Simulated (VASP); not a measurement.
Computed with LDA (Ceperley-Alder, Perdew-Zunger), VASP's LDA PAW potentials (set 64) (plane waves; VASP).

A VASP calculation is set up with these files.

**POSCAR**
```
Ba
1
   -2.5100000000     2.5100000000     2.5100000000
    2.5100000000    -2.5100000000     2.5100000000
    2.5100000000     2.5100000000    -2.5100000000
Ba
1
Direct
  0.0000000000   0.0000000000   0.0000000000
```

**KPOINTS**
```
kpoints
0
G
 9 9 9
```

### INCAR
```
SYSTEM = Ba
PREC = Accurate
ENCUT = 400
EDIFF = 1E-6
NELM = 100
ALGO = Normal
LREAL = .FALSE.
LASPH = .TRUE.
ISMEAR = 1
SIGMA = 0.1
LMAXMIX = 4
LWAVE = .FALSE.
LCHARG = .FALSE.
IBRION = 2
ISIF = 3
NSW = 60
EDIFFG = -0.01
```

POTCAR, in this order: Ba_sv (LDA.64 set). Program: vasp_std.

The resulting files:

**OSZICAR**
```
       N       E                     dE             d eps       ncg     rms          rms(c)
DAV:   1     0.462135625681E+02    0.46214E+02   -0.38004E+03   630   0.743E+02
DAV:   2    -0.413294621316E+00   -0.46627E+02   -0.46261E+02   712   0.140E+02
DAV:   3    -0.216625195864E+01   -0.17530E+01   -0.17481E+01   806   0.294E+01
DAV:   4    -0.221372125459E+01   -0.47469E-01   -0.47425E-01   989   0.429E+00
DAV:   5    -0.221408735692E+01   -0.36610E-03   -0.36605E-03   910   0.253E-01    0.167E+00
DAV:   6    -0.221047874563E+01    0.36086E-02   -0.29272E-03   845   0.612E-01    0.987E-01
DAV:   7    -0.220842310691E+01    0.20556E-02   -0.60450E-03   754   0.846E-01    0.415E-02
DAV:   8    -0.220849515704E+01   -0.72050E-04   -0.24941E-04  1015   0.104E-01    0.114E-02
DAV:   9    -0.220849711275E+01   -0.19557E-05   -0.30312E-06   764   0.160E-02    0.620E-03
DAV:  10    -0.220849726354E+01   -0.15079E-06   -0.10048E-06   475   0.732E-03
   1 F= -.22084973E+01 E0= -.22080500E+01  d E =-.220850E+01
       N       E                     dE             d eps       ncg     rms          rms(c)
DAV:   1    -0.257608410719E+01   -0.36759E+00   -0.98039E+00   632   0.255E+01    0.258E+00
DAV:   2    -0.230208202430E+01    0.27400E+00   -0.50491E-01   635   0.672E+00    0.116E+00
DAV:   3    -0.223198022084E+01    0.70102E-01   -0.43317E-01   918   0.447E+00    0.379E-01
DAV:   4    -0.223316145170E+01   -0.11812E-02   -0.23444E-03   661   0.471E-01    0.294E-01
DAV:   5    -0.223663674745E+01   -0.34753E-02   -0.24284E-03   886   0.289E-01    0.333E-02
DAV:   6    -0.223663556192E+01    0.11855E-05   -0.31263E-05   703   0.430E-02    0.226E-02
DAV:   7    -0.223663266432E+01    0.28976E-05   -0.49187E-06   928   0.181E-02    0.188E-03
DAV:   8    -0.223663272405E+01   -0.59725E-07   -0.20479E-07   354   0.377E-03
   2 F= -.22366327E+01 E0= -.22362233E+01  d E =-.281355E-01
       N       E                     dE             d eps       ncg     rms          rms(c)
DAV:   1    -0.255587471052E+01   -0.31924E+00   -0.88623E+00   631   0.243E+01    0.249E+00
DAV:   2    -0.230642507216E+01    0.24945E+00   -0.46380E-01   633   0.645E+00    0.110E+00
DAV:   3    -0.224312367298E+01    0.63301E-01   -0.38250E-01   921   0.422E+00    0.367E-01
DAV:   4    -0.224431255635E+01   -0.11889E-02   -0.21916E-03   655   0.460E-01    0.279E-01
DAV:   5    -0.224739925120E+01   -0.30867E-02   -0.22118E-03   899   0.265E-01    0.333E-02
DAV:   6    -0.224739691307E+01    0.23381E-05   -0.26465E-05   679   0.393E-02    0.231E-02
DAV:   7    -0.224739416323E+01    0.27498E-05   -0.43343E-06   848   0.201E-02    0.173E-03
DAV:   8    -0.224739420495E+01   -0.41717E-07   -0.22076E-07   338   0.398E-03
   3 F= -.22473942E+01 E0= -.22469893E+01  d E =-.388969E-01
       N       E                     dE             d eps       ncg     rms          rms(c)
DAV:   1    -0.225998562267E+01   -0.12591E-01   -0.35379E-01   631   0.484E+00    0.494E-01
DAV:   2    -0.225020228807E+01    0.97833E-02   -0.19777E-02   636   0.135E+00    0.224E-01
DAV:   3    -0.224752931270E+01    0.26730E-02   -0.15871E-02   922   0.864E-01    0.766E-02
DAV:   4    -0.224756577928E+01   -0.36467E-04   -0.89146E-05   655   0.960E-02    0.586E-02
DAV:   5    -0.224768688188E+01   -0.12110E-03   -0.92788E-05   893   0.604E-02    0.897E-03
DAV:   6    -0.224768704333E+01   -0.16145E-06   -0.21379E-06   672   0.110E-02
   4 F= -.22476870E+01 E0= -.22472525E+01  d E =-.391898E-01
```

**OUTCAR**
```
------------------------ aborting loop because EDIFF is reached ----------------------------------------
  FORCE on cell =-STRESS in cart. coord.  units (eV):
  Direction    XX          YY          ZZ          XY          YZ          ZX
  --------------------------------------------------------------------------------------
  Total        0.0025705      0.0025705      0.0025705     -0.0000000     -0.0000000     -0.0000000
  in kB        0.0761623      0.0761623      0.0761623     -0.0000000     -0.0000000     -0.0000000
  external PRESSURE =       0.0761623 kB  Pullay stress =       0.0000000 kB
  volume of cell :       54.07
      direct lattice vectors                 reciprocal lattice vectors
    -2.382185963  2.382185963  2.382185963     0.000000000  0.209891254  0.209891254
     2.382185963 -2.382185963  2.382185963     0.209891254  0.000000000  0.209891254
     2.382185963  2.382185963 -2.382185963     0.209891254  0.209891254  0.000000000
 POSITION                                       TOTAL-FORCE (eV/Angst)
 -----------------------------------------------------------------------------------
      2.38219      2.38219     -2.38219         0.000000     -0.000000      0.000000
 -----------------------------------------------------------------------------------
    total drift:                                0.000000      0.000000     -0.000000
  FREE ENERGIE OF THE ION-ELECTRON SYSTEM (eV)
  ---------------------------------------------------
  free  energy   TOTEN  =        -2.2476870433 eV

  energy  without entropy=       -2.2463834794  energy(sigma->0) =       -2.24725252

 reached required accuracy - stopping structural energy minimisation
```
(Selected blocks of OUTCAR.)

**CONTCAR**
```
Ba
   1.00000000000000
    -2.3821859632350413    2.3821859632350413    2.3821859632350413
     2.3821859632350413   -2.3821859632350413    2.3821859632350413
     2.3821859632350413    2.3821859632350413   -2.3821859632350413
  Ba
     1
Direct
     0.0000000000000000    0.0000000000000000    1.0000000000000000
```

**OUTCAR**
```
 val. band max:        1.9636219600   @ k =  -0.3333   0.4444   0.2222

 cond. band min:       2.0011376244   @ k =   0.3333   0.3333   0.0000


 Fermi energy:         1.9827641255

 k-point     1 :       0.0000    0.0000    0.0000
  band No.  band energies     occupation
      1     -26.6265      2.00000
      2     -11.4697      2.00000
      3     -11.4697      2.00000
      4     -11.4697      2.00000
      5      -0.8447      2.00000
      6       3.8834     -0.00000
      7       3.8834     -0.00000
      8       3.8834     -0.00000
      9       5.5661      0.00000

 k-point     2 :       0.1111    0.0000    0.0000
  band No.  band energies     occupation
      1     -26.6167      2.00000
      2     -11.5671      2.00000
      3     -11.4986      2.00000
      4     -11.4706      2.00000
      5      -0.5680      2.00000
      6       3.6688     -0.00000
      7       3.7610     -0.00000
      8       4.1678      0.00000
      9       5.2522      0.00000

 k-point     3 :       0.2222    0.0000    0.0000
  band No.  band energies     occupation
      1     -26.5916      2.00000
      2     -11.8017      2.00000
      3     -11.5703      2.00000
      4     -11.4730      2.00000
      5       0.1244      2.00000
      6       3.2226     -0.00000
      7       3.3164     -0.00000
      8       4.9930      0.00000
      9       5.2091      0.00000

 k-point     4 :       0.3333    0.0000    0.0000
  band No.  band energies     occupation
      1     -26.5628      2.00000
      2     -12.0504      2.00000
      3     -11.6497      2.00000
      4     -11.4758      2.00000
      5       0.7696      2.00000
      6       2.8189     -0.00000
      7       3.1723     -0.00000
      8       5.5102      0.00000
      9       5.8094      0.00000

 k-point     5 :       0.4444    0.0000    0.0000
  band No.  band energies     occupation
      1     -26.5439      2.00000
      2     -12.2040      2.00000
      3     -11.7003      2.00000
...
```

Energy and stress use the plane-wave basis of the starting cell. Unless said otherwise, spin-orbit coupling is left out, though it shifts the bands of the heavy elements here.

The crystal is Ba in the bcc structure, a metal: the "val. band max" and "cond. band min" in OUTCAR are only the mesh's nearest levels below and above the Fermi energy, not the edges of a gap. This run relaxes it. Symmetry was kept, so distortions that lower it aren't found.
